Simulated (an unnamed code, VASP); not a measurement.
**Fe: VASP beside the unnamed code**

Aim: how closely do two programs agree when they are given the same cell, functional and k mesh?

Program: the unnamed code. Level of theory: plane waves, with VASP 6.6.1 beside it; relaxation of cell and atoms at PBEsol. Results are calculated unless marked as measured.

**1. Starting point**

Symmetry: Im-3m, No. 229, cubic system. The conventional cell has a = 2.782 Å, b = 2.782 Å, c = 2.782 Å, α = 90.00°, β = 90.00°, γ = 90.00°. Fe has 8 Fe at 2.41 Å nearest.

Coordinates:

```xyz
1
Lattice="-1.3912 1.3912 1.3912 1.3912 -1.3912 1.3912 1.3912 1.3912 -1.3912" Properties=species:S:1:pos:R:3 pbc="T T T"
Fe    0.0000    0.0000    0.0000
```

**2. VASP: relaxation of cell and atoms, PBEsol**

The relaxed volume is the usual yardstick between codes: its relative difference is about their pressure difference at one cell divided by the bulk modulus.

Lines of VASP's logs that name or quote its potential files are left out.

File INCAR:

```
SYSTEM = Fe
PREC = Accurate
ENCUT = 350
EDIFF = 1E-06
NELM = 120
ISMEAR = 1
SIGMA = 0.15
LREAL = .FALSE.
ALGO = Normal
GGA = PS
NBANDS = 12
ISPIN = 2
MAGMOM = 3
LASPH = .TRUE.
LMAXMIX = 4
LORBIT = 11
LWAVE = .FALSE.
LCHARG = .FALSE.
KPAR = 8
IBRION = 2
NSW = 30
ISIF = 3
EDIFFG = -0.02
POTIM = 0.4
```

File POSCAR:

```
Fe
1.0
   -1.3911892648      1.3911892648      1.3911892648
    1.3911892648     -1.3911892648      1.3911892648
    1.3911892648      1.3911892648     -1.3911892648
Fe
1
Direct
    0.0000000000      0.0000000000      0.0000000000
```

File KPOINTS:

```
Automatic mesh
0
Gamma
16 16 16
0 0 0
```

Potentials, in the order of the species: Fe (PBE family, release 64).

Run with:

```bash
> mpirun -np 8 vasp_std
```

Numbers of over 12 decimals in the logs are rounded to 6 here.

What it wrote:

```text
[banner, memory and clock lines left out]
running    8 mpi-ranks, on    1 nodes
 distrk:  each k-point on    1 cores,    8 groups
 distr:  one band on    1 cores,    1 groups

 POSCAR found type information on POSCAR Fe
 POSCAR found :  1 types and       1 ions
|                                                                             |
|           W    W    AA    RRRRR   N    N  II  N    N   GGGG   !!!           |
|           W    W   A  A   R    R  NN   N  II  NN   N  G    G  !!!           |
|           W    W  A    A  R    R  N N  N  II  N N  N  G       !!!           |
|           W WW W  AAAAAA  RRRRR   N  N N  II  N  N N  G  GGG   !            |
|           WW  WW  A    A  R   R   N   NN  II  N   NN  G    G                |
|           W    W  A    A  R    R  N    N  II  N    N   GGGG   !!!           |
|                                                                             |
|     For optimal performance we recommend to set                             |
|       NCORE = 2 up to number-of-cores-per-socket                            |
|     NCORE specifies how many cores store one orbital (NPAR=cpu/NCORE).      |
|     This setting can greatly improve the performance of VASP for DFT.       |
|     The default, NCORE=1 might be grossly inefficient on modern             |
|     multi-core architectures or massively parallel machines. Do your        |
|     Unfortunately you need to use the default for GW and RPA                |
|     calculations (for HF NCORE is supported but not extensively tested      |
|     yet).                                                                   |
|                                                                             |

|                                                                             |
|               ----> ADVICE to this user running VASP <----                  |
|                                                                             |
|     You enforced a specific xc type in the INCAR file but a different       |
|     [... a line on the potential file left out ...]
|     I HOPE YOU KNOW WHAT YOU ARE DOING!                                     |
|                                                                             |

 LDA part: xc-table for (Slater+PW92), standard interpolation
 POSCAR, INCAR and KPOINTS ok, starting setup
 FFT: planning ... GRIDC
 FFT: planning ... GRID_SOFT
 FFT: planning ... GRID
 WAVECAR not read
 entering main loop
       N       E                     dE             d eps       ncg     rms          rms(c)
DAV:   1     0.139087567199E+02    0.13909E+02   -0.30877E+03  7688   0.607E+02
DAV:   2    -0.946578118667E+01   -0.23375E+02   -0.21548E+02  7304   0.112E+02
DAV:   3    -0.994671833528E+01   -0.48094E+00   -0.47871E+00  8060   0.183E+01
DAV:   4    -0.994831850740E+01   -0.16002E-02   -0.16000E-02  7736   0.946E-01
DAV:   5    -0.994832786362E+01   -0.93562E-05   -0.93556E-05  8020   0.748E-02    0.129E+01
DAV:   6    -0.898753909751E+01    0.96079E+00   -0.10258E+01  7840   0.424E+01    0.483E+00
DAV:   7    -0.894074010316E+01    0.46799E-01   -0.45177E-01  8100   0.878E+00    0.308E+00
DAV:   8    -0.893073192928E+01    0.10008E-01   -0.53289E-03  8332   0.463E-01    0.134E+00
DAV:   9    -0.892245364771E+01    0.82783E-02   -0.55995E-03  9236   0.399E-01    0.249E-01
DAV:  10    -0.892236929502E+01    0.84353E-04   -0.44785E-04  7920   0.266E-01    0.722E-02
DAV:  11    -0.892237694312E+01   -0.76481E-05   -0.74090E-05  7880   0.877E-02    0.291E-02
DAV:  12    -0.892237672988E+01    0.21325E-06   -0.22691E-06  7480   0.181E-02
   1 F= -.89223767E+01 E0= -.89222083E+01  d E =-.892238E+01  mag=     2.0850
 curvature:   0.00 expect dE= 0.000E+00 dE for cont linesearch  0.000E+00
 trial: gam= 0.00000 g(F)=  0.997E-64 g(S)=  0.617E-05 ort = 0.000E+00 (trialstep = 0.100E+01)
 search vector abs. value=  0.617E-05
 reached required accuracy - stopping structural energy minimisation
```

Parts of OUTCAR (step 2):

```text
ion  position               nearest neighbor table
   1  0.000  0.000  0.000-

  LATTYP: Found a body centered cubic cell.
 ALAT       =     2.7823785296

 Subroutine GETGRP returns: Found 48 space group operations
 (whereof 48 operations were pure point group operations)

The static configuration has the point symmetry O_h .

 Found    145 irreducible k-points:

   k-points           NKPTS =    145   k-points in BZ     NKDIM =    145   number of bands    NBANDS=     12

   dimension x,y,z NGX =    16 NGY =   16 NGZ =   16
   dimension x,y,z NGXF=    32 NGYF=   32 NGZF=   32

   ENCUT  =  350.0 eV  25.72 Ry    5.07 a.u.   3.68  3.68  3.68*2*pi/ulx,y,z

   NELECT =       8.0000    total number of electrons

 k-points in reciprocal lattice and weights: Automatic mesh
   0.00000000  0.00000000  0.00000000       0.000
   0.06250000  0.00000000  0.00000000       0.003
   0.12500000  0.00000000  0.00000000       0.003
   0.18750000  0.00000000  0.00000000       0.003
   0.25000000  0.00000000  0.00000000       0.003
   0.31250000  0.00000000  0.00000000       0.003
   0.37500000  0.00000000  0.00000000       0.003
   0.43750000  0.00000000  0.00000000       0.003
   0.50000000  0.00000000  0.00000000       0.001
[...]
0.50000000  0.50000000  0.43750000       0.003
   0.50000000  0.50000000  0.50000000       0.000

 average (electrostatic) potential at core
       1 -42.6975

 E-fermi :   6.2731

 spin component 1
 k-point     1 :       0.0000    0.0000    0.0000
  band No.  band energies     occupation
    ...
      2       3.8363      1.00000
      3       3.8363      1.00000
      4       3.8363      1.00000
      5       5.2013      1.00000
      6       5.2013      1.00000
      7      31.6781      0.00000
      8      31.6781      0.00000
      9      31.6781      0.00000
     10      37.1402      0.00000
     11      37.1402      0.00000
    ...

 k-point     2 :       0.0625    0.0000    0.0000
  band No.  band energies     occupation
    ...
      2       3.7877      1.00000
      3       3.8323      1.00000
      4       3.9314      1.00000
      5       5.1524      1.00000
      6       5.2057      1.00000
      7      30.6529      0.00000
      8      31.4532      0.00000
      9      31.5890      0.00000
     10      36.5549      0.00000
     11      37.5781      0.00000
    ...

 k-point     3 :       0.1250    0.0000    0.0000
  band No.  band energies     occupation
    ...
      2       3.6505      1.00000
      3       3.8017      1.00000
      4       4.2071      1.00000
      5       5.0474      1.00000
      6       5.2187      1.00000
      7      28.3497      0.00000
      8      30.6404      0.00000
      9      31.3708      0.00000
     10      35.4452      0.00000
     11      36.2195      0.00000
    ...

 k-point     4 :       0.1875    0.0000    0.0000
  band No.  band energies     occupation
    ...
      2       3.4495      1.00000
      3       3.7207      1.00000
      4       4.6365      1.00000
      5       4.9831      1.00000
      6       5.2430      1.00000
      7      25.5396      0.00000
      8      29.3421      0.00000
      9      31.1136      0.00000
     10      33.3115      0.00000
     11      35.2983      0.00000
    ...

 k-point     5 :       0.2500    0.0000    0.0000
  band No.  band energies     occupation
    ...
      2       3.2191      1.00000
      3       3.6744      1.00000
      4       5.0167      1.00000
      5       5.1726      1.00000
      6       5.2794      1.00000
      7      22.5833      0.00000
      8      27.9498      0.00000
      9      30.8794      0.00000
     10      31.3647      0.00000
     11      34.7485      0.00000
    ...

 k-point     6 :       0.3125    0.0000    0.0000
  band No.  band energies     occupation
    ...
      2       2.9951      1.00000
      3       3.9458      1.00000
      4       5.1247      1.00000
      5       5.3243      1.00000
      6       5.7469      1.00000
      7      19.6902      0.00000
      8      26.7147      0.00000
      9      29.6835      0.00000
     10      30.6923      0.00000
     11      34.5120      0.00000
    ...

  Total        0.0073018      0.0073018      0.0073018     -0.0000000     -0.0000000      0.0000000
  in kB        1.0862276      1.0862276      1.0862276     -0.0000000     -0.0000000      0.0000000
  external PRESSURE =       1.0862276 kB  Pullay stress =       0.0000000 kB

  energy-cutoff  :      350.00
  volume of cell :       10.77
      direct lattice vectors                 reciprocal lattice vectors
    -1.391189265  1.391189265  1.391189265     0.000000000  0.359404728  0.359404728
     1.391189265 -1.391189265  1.391189265     0.359404728  0.000000000  0.359404728
     1.391189265  1.391189265 -1.391189265     0.359404728  0.359404728  0.000000000

 POSITION                                       TOTAL-FORCE (eV/Angst)
 -----------------------------------------------------------------------------------
      0.00000      0.00000      0.00000         0.000000      0.000000     -0.000000
 -----------------------------------------------------------------------------------
    total drift:                                0.000000      0.000000      0.000000

  FREE ENERGIE OF THE ION-ELECTRON SYSTEM (eV)
  ---------------------------------------------------
  free  energy   TOTEN  =        -8.9223767299 eV

  energy  without entropy=       -8.9218714450  energy(sigma->0) =       -8.92220830

 reached required accuracy - stopping structural energy minimisation

 total charge
# of ion       s       p       d       tot
------------------------------------------
    1        0.514   0.595   6.276   7.385

 magnetization (x)
# of ion       s       p       d       tot
------------------------------------------
    1       -0.012  -0.047   2.122   2.063

[... 6 further parts left out ...]
```

CONTCAR:

```
Fe
   1.00000000000000
    -1.3911892647999999    1.3911892647999999    1.3911892647999999
     1.3911892647999999   -1.3911892647999999    1.3911892647999999
     1.3911892647999999    1.3911892647999999   -1.3911892647999999
  Fe
     1
Direct
     0.0000000000000000    0.0000000000000000    0.0000000000000000
```

The cell holds one magnetic atom, so no antiferromagnetic order fits into it.

(Part 1 of 2 ends here.)

[Lines on the potential files, build, host, timing and source positions are cut from VASP's logs without a mark.]

[Logs are printed without paths, hosts, clocks, repeated set-up lines and the standing remarks that a program may print on its own settings, such as how far it seeks lower states.]

[Hosts, paths, dates, database ids (printed as entryN), source tags and the programs' standing remarks are cut or masked in the printed files.]
